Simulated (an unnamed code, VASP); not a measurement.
# Ta (110): VASP beside the unnamed code, part 2 of 2

One calculation is typed for both programs; each brings its own data sets. How far apart do they land? Of the first pair: The structure shown is the start of the unnamed-code relaxation below; VASP solves that cell, so the two are compared at the walk's first step.

VASP 6.6.1 and the unnamed code.

So far: Set-up; the unnamed code: relaxation, PBE; VASP: single point, PBE, start cell, pair 1.

### 3. VASP: single point, PBE, start cell, pair 1 (continued)

Level of this step: PBE; plane waves and PAW (Ta_pv) (VASP).

Numbers of over 12 decimals in the logs are rounded to 6 here.

Parts of OUTCAR (step 3):

```text
ion  position               nearest neighbor table
   1  1.000  0.000  0.360-   2 2.87   2 2.87   2 3.31   2 3.31
   2  0.500  0.500  0.453-   1 2.87   1 2.87   3 2.87   3 2.87   1 3.31   1 3.31   3 3.31   3 3.31

  LATTYP: Found a base centered orthorhombic cell.
 ALAT       =     3.3100000000
 B/A-ratio  =     1.4142135624
 C/A-ratio  =     7.5593868088

 Subroutine GETGRP returns: Found  8 space group operations
 (whereof  4 operations were pure point group operations)

The static configuration has the point symmetry C_2v.
 The point group associated with its full space group is D_2h.

 Found     43 irreducible k-points:

   k-points           NKPTS =     43   k-points in BZ     NKDIM =     43   number of bands    NBANDS=     28

   dimension x,y,z NGX =    20 NGY =   20 NGZ =  168
   dimension x,y,z NGXF=    40 NGYF=   40 NGZF=  336

   ENCUT  =  400.0 eV  29.40 Ry    5.42 a.u.   4.67  4.67 40.80*2*pi/ulx,y,z

   NELECT =      44.0000    total number of electrons

 k-points in reciprocal lattice and weights: Automatic mesh
   0.00000000  0.00000000  0.00000000       0.007
   0.08333333  0.00000000  0.00000000       0.028
   0.16666667  0.00000000  0.00000000       0.028
   0.25000000  0.00000000  0.00000000       0.028
   0.33333333  0.00000000  0.00000000       0.028
   0.41666667  0.00000000  0.00000000       0.028
   0.50000000  0.00000000  0.00000000       0.014
   0.08333333  0.08333333  0.00000000       0.014
   0.16666667  0.08333333  0.00000000       0.028
[...]
-0.41666667  0.41666667  0.00000000       0.014
   0.50000000  0.50000000  0.00000000       0.007

 dipolmoment           0.000000      0.000000      0.000005 electrons x Angstroem

 average (electrostatic) potential at core
       1 -43.2450       2 -42.8219       3 -42.8219       4 -43.2449

 E-fermi :  -0.7905

 k-point     1 :       0.0000    0.0000    0.0000
  band No.  band energies     occupation
    ...
     17      -2.2337      2.00000
     18      -1.8235      1.99993
     19      -1.2722      1.98394
     20      -1.1349      1.93812
     21      -0.9943      1.76943
     22      -0.5292      0.13659
     23      -0.4234      0.04964
     24      -0.2755      0.01153
     25       0.2902      0.00004
     26       0.3308      0.00003
    ...

 k-point     2 :       0.0833    0.0000    0.0000
  band No.  band energies     occupation
    ...
     18      -1.7991      1.99992
     19      -1.3439      1.99213
     20      -1.1398      1.94100
     21      -0.9908      1.76224
     22      -0.7395      0.75028
     23      -0.4790      0.08497
     24      -0.1906      0.00495
     25       0.0097      0.00067
     26       0.3866      0.00002
     27       1.7043      0.00000
    ...

 k-point     3 :       0.1667    0.0000    0.0000
  band No.  band energies     occupation
    ...
     19      -1.5174      1.99861
     20      -1.2658      1.98289
     21      -1.1644      1.95358
     22      -0.9875      1.75535
     23      -0.7772      0.93378
     24      -0.5997      0.25855
     25       0.2931      0.00004
     26       0.5967      0.00000
     27       1.9891      0.00000
     28       2.1443      0.00000

  Total       -3.5613597     -3.4640966     -2.0765790      0.0000000      0.0000000      0.0000000
  in kB      -29.4354630    -28.6315611    -17.1634061      0.0000000      0.0000000      0.0000000
  external PRESSURE =     -25.0768101 kB  Pullay stress =       0.0000000 kB

  energy-cutoff  :      400.00
  volume of cell :      193.85
      direct lattice vectors                 reciprocal lattice vectors
     2.340523446 -1.655000000  0.000000000     0.213627426 -0.302114804  0.000000000
     2.340523446  1.655000000  0.000000000     0.213627426  0.302114804  0.000000000
     0.000000000  0.000000000 25.021570337     0.000000000  0.000000000  0.039965517

 POSITION                                       TOTAL-FORCE (eV/Angst)
 -----------------------------------------------------------------------------------
      2.34052     -1.65500      9.00000        -0.000000      0.000000      0.412672
      2.34052      0.00000     11.34052         0.000000      0.000000     -0.370320
      2.34052     -1.65500     13.68105         0.000000      0.000000      0.370320
      2.34052      0.00000     16.02157         0.000000      0.000000     -0.412672
 -----------------------------------------------------------------------------------
    total drift:                                0.000206     -0.000165      0.000611

  FREE ENERGIE OF THE ION-ELECTRON SYSTEM (eV)
  ---------------------------------------------------
  free  energy   TOTEN  =       -45.0230117738 eV

  energy  without entropy=      -44.8283892800  energy(sigma->0) =      -44.92570053

 vacuum level on the upper side and lower side of the slab         4.021         4.020

 total charge
# of ion       s       p       d       tot
------------------------------------------
    1        0.375   6.088   2.360   8.823
    2        0.368   6.177   2.359   8.904
    3        0.368   6.177   2.359   8.904
    4        0.375   6.088   2.360   8.823
--------------------------------------------------
tot          1.487  24.530   9.437  35.454

[... 3 further parts left out ...]
```

### 4. Differences

Known differences besides the potentials themselves: the data sets hold 52 valence electrons in the unnamed code (on its default PAW (the set named soft_2) files) and 44 in VASP; the cutoff is 420 eV in the unnamed code and 400 eV in VASP. Total energies have different zeros and are not compared.

Forces (eV/Å; atoms numbered as in POSCAR):

| atom | unnamed code x, y, z | VASP x, y, z |
| --- | --- | --- |
| Ta1 | 0.000, 0.000, 0.415 | 0.000, 0.000, 0.413 |
| Ta2 | 0.000, 0.000, -0.364 | 0.000, 0.000, -0.370 |
| Ta3 | 0.000, 0.000, 0.364 | 0.000, 0.000, 0.370 |
| Ta4 | 0.000, 0.000, -0.415 | 0.000, 0.000, -0.413 |

The forces differ by 2.9 meV/Å r.m.s., which is 1.3 % of the r.m.s. force of 0.226 eV/Å (both taken over all components). Where the cell holds vacuum, a pressure given here is an average over it and none of the material.

### 5. The unnamed code: relaxation, PBE

This run makes the geometry at which the two programs are then compared.

The structure compared here is the end of the unnamed-code relaxation.

This is the run of step 2 again, met here at its other cell.

### 6. VASP: single point, PBE, relaxed atoms in a fixed cell, pair 2

The same cell, functional, mesh and smearing now go to VASP, with its own data sets.

File INCAR:

```
SYSTEM = Ta
PREC = Accurate
ENCUT = 400
EDIFF = 1E-06
NELM = 120
ISMEAR = -1
SIGMA = 0.1
LREAL = .FALSE.
ALGO = Normal
GGA = PE
NBANDS = 28
LASPH = .TRUE.
LORBIT = 11
LWAVE = .FALSE.
LCHARG = .FALSE.
ISIF = 2
LDIPOL = .TRUE.
IDIPOL = 3
DIPOL = 0.5 0.5 0.499
LVHAR = .TRUE.
GGA_COMPAT = .FALSE.
NELMDL = -8
KPAR = 4
```

File POSCAR:

```
Ta
1.0
    2.3405234457     -1.6550000000      0.0000000000
    2.3405234457      1.6550000000      0.0000000000
    0.0000000000      0.0000000000     25.0215703372
Ta
4
Direct
    0.0000000000      0.0000000000      0.3596896549
    0.5000000000      0.5000000000      0.4532298850
    0.0000000000      0.0000000000      0.5468659609
    0.5000000000      0.5000000000      0.6367624757
```

File KPOINTS:

```
Automatic mesh
0
Gamma
12 12 1
0 0 0
```

PAW data sets: Ta_pv (PBE family, release 64).

Command:

```sh
$ mpirun -np 4 vasp_std
```

What it wrote:

```text
[... set-up lines as in an earlier step ...]
 entering main loop
       N       E                     dE             d eps       ncg     rms          rms(c)
DAV:   1     0.282238736253E+03    0.28224E+03   -0.23116E+04  3144   0.114E+03
DAV:   2    -0.362411992428E+02   -0.31848E+03   -0.31345E+03  2956   0.326E+02
DAV:   3    -0.482506728816E+02   -0.12009E+02   -0.11577E+02  2968   0.572E+01
DAV:   4    -0.487934267835E+02   -0.54275E+00   -0.53433E+00  3444   0.100E+01
[...]
DAV:  29    -0.450422572491E+02   -0.25852E-05   -0.30238E-07  1608   0.212E-03    0.537E-04
DAV:  30    -0.450422585122E+02   -0.12631E-05   -0.15718E-07  1592   0.105E-03    0.285E-04
DAV:  31    -0.450422592293E+02   -0.71708E-06   -0.50532E-08  1476   0.867E-04
   1 F= -.45042259E+02 E0= -.44947861E+02  d E =-.188797E+00
```

OUTCAR, selected parts (step 6):

```text
  Total       -2.7919370     -2.5090185     -0.9727766      0.0000000      0.0000000      0.0000000
  in kB      -23.0760060    -20.7376195     -8.0402239      0.0000000      0.0000000      0.0000000
  external PRESSURE =     -17.2846165 kB  Pullay stress =       0.0000000 kB

 POSITION                                       TOTAL-FORCE (eV/Angst)
 -----------------------------------------------------------------------------------
      0.00000      0.00000      9.00000        -0.000000      0.000000      0.429434
      2.34052      0.00000     11.34052         0.000000      0.000000     -0.440953
      0.00000      0.00000     13.68345         0.000000      0.000000     -0.010607
      2.34052      0.00000     15.93280        -0.000000      0.000000      0.022126
 -----------------------------------------------------------------------------------
    total drift:                                0.000000      0.000000     -0.000382

  FREE ENERGIE OF THE ION-ELECTRON SYSTEM (eV)
  ---------------------------------------------------
  free  energy   TOTEN  =       -45.0422592293 eV

  energy  without entropy=      -44.8534623814  energy(sigma->0) =      -44.94786081

[... 2 parts as in an earlier step ...]

[... 1 further part left out ...]
[key lines of the parts left out:]
E-fermi :  -0.7849
```

### 7. Side by side

What differs besides the data sets and the points named for the pairs above, as far as they apply: the data sets hold 52 valence electrons in the unnamed code (on its default PAW (the set named soft_2) files) and 44 in VASP. Total energies have different zeros and are not compared.

The two programs side by side:

| quantity | unnamed code | VASP | difference |
| --- | --- | --- | --- |
| work function, lower of the two faces (eV) | 4.77 | 4.77 | 0.00 |
| work function, higher of the two faces (eV) | 4.82 | 4.82 | 0.00 |

Forces (eV/Å; atoms numbered as in POSCAR):

| atom | unnamed code x, y, z | VASP x, y, z |
| --- | --- | --- |
| Ta1 | 0.000, 0.000, 0.431 | 0.000, 0.000, 0.429 |
| Ta2 | 0.000, 0.000, -0.433 | 0.000, 0.000, -0.441 |
| Ta3 | 0.000, 0.000, -0.016 | 0.000, 0.000, -0.011 |
| Ta4 | 0.000, 0.000, 0.018 | 0.000, 0.000, 0.022 |

The forces differ by 3.0 meV/Å r.m.s., which is 1.7 % of the r.m.s. force of 0.178 eV/Å (both taken over all components). Where the cell holds vacuum, a pressure given here is an average over it and none of the material.

### 8. Outcome

| Quantity | Value |
| --- | --- |
| r.m.s. force difference (single point, PBE, start cell, pair 1) | 1.3 % of the r.m.s. force |
| r.m.s. force difference (single point, PBE, relaxed atoms in a fixed cell, pair 2) | 3.0 meV/Å |

What this shows: The r.m.s. force difference is 1.3 % of the r.m.s. force (single point, PBE, start cell, pair 1), within the 3 % picked in this series as the mark of a large difference. The data sets hold unlike numbers of valence electrons (52 in the unnamed code and 44 in VASP), so part of the differences may come from the potentials. Such differences can come from data sets, numerical settings and the points named under the comparisons, not from the functional's error against experiment.

[Lines on the potential files, build, host, timing and source positions are cut from VASP's logs without a mark.]

[Logs are printed without paths, hosts, clocks, repeated set-up lines and the standing remarks that a program may print on its own settings, such as how far it seeks lower states.]

[Hosts, paths, dates, database ids (printed as entryN), source tags and the programs' standing remarks are cut or masked in the printed files.]

[VASP runs that did not converge can be left out without a line of their own.]
